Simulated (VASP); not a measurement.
```yaml
crystal:
  lattice:
    - [3.00900, 0.00000, 0.00000]
    - [0.00000, 3.00900, 0.00000]
    - [0.00000, 0.00000, 3.00900]
  atoms:
    - { symbol: Zn, position: [0.50000, 0.50000, 0.50000] }
    - { symbol: Cu, position: [0.00000, 0.00000, 0.00000] }
```

The base run (VASP): PBE GGA, plane waves, VASP's PBE PAW potentials (set 64). Settings: 400 eV cut-off, 11×11×11 Γ-centred mesh, first-order Methfessel-Paxton smearing of 0.10 eV, potentials Zn Cu.

The base run took about 30 core-seconds. The timings are rough (shared machines, no repeats); factors under 2 mean little.

Pressures at a finite cut-off, here 400 eV in the base run, hold a Pulay part. The rows that change only ENCUT show its size.

```tsv
setting	cost over the base run	electronic steps	bands	pressure (GPa)
base run	reference	12	15	-5.05
ENCUT = 520	within a factor of 2	12	15	-4.40
ENCUT = 520, POTCAR Zn_GW Cu (PBE.64 set)	within a factor of 2	14	15	-4.75
ENCUT = 520, POTCAR Zn Cu_pv (PBE.64 set)	within a factor of 2	13	18	-5.30
ENCUT = 800	within a factor of 2	12	15	-4.36
ENCUT = 800, POTCAR Zn_sv_GW Cu (PBE.64 set)	(withheld)	14	(withheld)	(withheld)
```

Some entries are withheld; supply them.

- ENCUT = 800, POTCAR Zn_sv_GW Cu (PBE.64 set), cost over the base run: about 3 times
- ENCUT = 800, POTCAR Zn_sv_GW Cu (PBE.64 set), bands: 19
- ENCUT = 800, POTCAR Zn_sv_GW Cu (PBE.64 set), pressure (GPa): -4.65

Left out are runs that failed, have no time on record or changed the cell.

The compound is CuZn in the CsCl type structure. The cell was not relaxed at this level.
